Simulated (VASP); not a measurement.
Given:

```
CELL_PARAMETERS angstrom
      0.00000     3.28189     3.28189
      3.28189     0.00000     3.28189
      3.28189     3.28189     0.00000
ATOMIC_POSITIONS crystal
  Sn 0.50000 0.50000 0.50000
  Sn 0.75000 0.75000 0.75000
```

Calculation: r2SCAN meta-GGA, VASP's PBE PAW potentials (set 64) (plane waves; VASP). Numerical set-up: PREC = Normal, EDIFF = 1E-5, 400 eV cut-off, 8×8×8 Γ-centred mesh, Gaussian smearing of 0.050 eV, potentials Sn_d.

Unless said otherwise, spin-orbit coupling is left out, though it shifts the bands of the heavy elements here.

### Question
What does the run give for the energy per atom (σ→0), band gap (on the k-mesh) with the smallest direct gap where there is one?

### Answer

```yaml
band gap (on the k-mesh): none (metal, semimetal or under 0.01 eV)
energy per atom (σ→0): -24.743 eV/atom
```

Only differences to runs with the same potentials and settings are physical.

The compound is Sn in the diamond structure, grey tin, stable below 13 °C. It was relaxed first.
